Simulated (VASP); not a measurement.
All values below come from LDA (Ceperley-Alder, Perdew-Zunger), VASP's LDA PAW potentials (set 64) (plane waves; VASP 6.6.1).

The input files of a VASP run:

**KPOINTS**
```
Regular mesh
0
gamma
 6 6 6
0 0 0
```

**POSCAR**
```
CeAs
1
    0.0000000000     3.0300000000     3.0300000000
    3.0300000000     0.0000000000     3.0300000000
    3.0300000000     3.0300000000     0.0000000000
Ce As
1 1
Direct
  0.0000000000   0.0000000000   0.0000000000
  0.5000000000   0.5000000000   0.5000000000
```

INCAR:
```
LWAVE = .FALSE.
SYSTEM = CeAs
LREAL = .FALSE.   ! projection in real space or not
ALGO = Normal
SIGMA = 0.136
ENCUT = 300   ! plane-wave cut-off (eV)
LMAXMIX = 6   ! l cut-off of mixed one-centre charges
MAGMOM = 1.0 0.0
ISMEAR = -1   ! Fermi-Dirac
EDIFF = 1E-6
PREC = Accurate
LORBIT = 11
ISPIN = 2
ISIF = 2   ! forces and stress, cell fixed
LASPH = .TRUE.
NELM = 100   ! most electronic steps
LCHARG = .FALSE.
```

POTCAR, in this order: Ce As (LDA.64 set). Program: vasp_std.

At this cut-off the stress carries a Pulay error, which pulls relaxed volumes low.

Estimate the energy per atom (σ→0), cell moment, pressure, band gap (on the k-mesh).

energy per atom (σ→0): -7.414 eV/atom
cell moment: 0.62 μB
band gap (on the k-mesh): none (metal, semimetal or under 0.01 eV)
pressure: -6.27 GPa

OSZICAR:
```
...
DAV:  18    -0.149841269787E+02    0.37561E-05   -0.10628E-04  1352   0.474E-02    0.369E-02
DAV:  19    -0.149841315217E+02   -0.45430E-05   -0.41751E-05  1202   0.191E-02    0.688E-02
DAV:  20    -0.149841334920E+02   -0.19703E-05   -0.32485E-05  1191   0.173E-02    0.335E-02
DAV:  21    -0.149841350154E+02   -0.15234E-05   -0.15267E-05   776   0.510E-03    0.217E-02
DAV:  22    -0.149841361642E+02   -0.11488E-05   -0.11548E-05   786   0.342E-03    0.244E-02
DAV:  23    -0.149841371628E+02   -0.99860E-06   -0.10095E-05   781   0.259E-03    0.704E-03
DAV:  24    -0.149841379105E+02   -0.74775E-06   -0.75452E-06   741   0.189E-03
   1 F= -.14984138E+02 E0= -.14827512E+02  d E =-.313253E+00  mag=     0.6246
```

The structure comes from a measured CeAs entry of the Crystallography Open Database, whose conditions weren't checked. The cell was not relaxed at this level. With one Ce per cell only ferromagnetic order can be run, whereas CeAs is antiferromagnetic at low temperature. Plain LDA, here without a Hubbard U or spin–orbit coupling, describes localised Ce 4f electrons poorly, and the wide Fermi-Dirac smearing (entropy term -0.31 eV per cell) spreads them over several f bands, so the moment and energy hang on these settings. The run is one of a series of settings (GGA removed, POTCAR Ce As (LDA.64 set) against the base run), some of them coarse on purpose. VASP warned that the highest band is occupied, so more bands are needed.
